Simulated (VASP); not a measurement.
VASP runs on CaZn$_{2}$P$_{2}$ (space group P-3m1) share one base input (PBE GGA, plane waves, VASP's PBE PAW potentials (set 64)) and change the settings named in each case.

### POSCAR
```
Ca(ZnP)2
1
    4.0154300000     0.0000000000     0.0000000000
   -2.0077150000     3.4774640000     0.0000000000
    0.0000000000     0.0000000000     6.8128800000
Ca Zn P
1 2 2
Direct
  0.0000000000   0.0000000000   0.0000000000
  0.3333330000   0.6666670000   0.6332800000
  0.6666670000   0.3333330000   0.3667200000
  0.6666670000   0.3333330000   0.7362500000
  0.3333330000   0.6666670000   0.2637500000
```

### KPOINTS
```
Automatic mesh
0
Gamma
6 6 3
0 0 0
```

**INCAR**
```
# general
SYSTEM  = Ca(ZnP)2
PREC    = Accurate
ENCUT   = 400
LREAL   = .False.
LASPH   = .True.

# electronic loop
EDIFF   = 1E-6
NELM    = 100
ALGO    = Normal
LMAXMIX = 4

# smearing
ISMEAR  = 0
SIGMA   = 0.05

# functional
GGA     = PE

# ions
ISIF    = 2

# output
LWAVE   = .False.
LCHARG  = .False.
```

POTCAR, in this order: Ca_sv Zn P (PBE.64 set). Program: vasp_std.

| change | electronic steps |
|---|---|
| base run | 14 |
| ALGO = Fast | 22 |
| ALGO = VeryFast | 42 |
| ALGO = All | 22 |
| ALGO = Damped (not converged) | 100 |
| ALGO = Conjugate | 22 |

Left out are runs that ran out of time, are held back, or changed the cell or the kind of run, fixed moments of cells without a moment, rows past the twelfth, gaps on odd meshes, pressures of charged cells and columns that move by less than the noise.

The structure comes from a computed database's CaZn2P2 entry (P-3m1); how it stands against other phases isn't given here. The cell was not relaxed at this level, forces remain on its atoms.
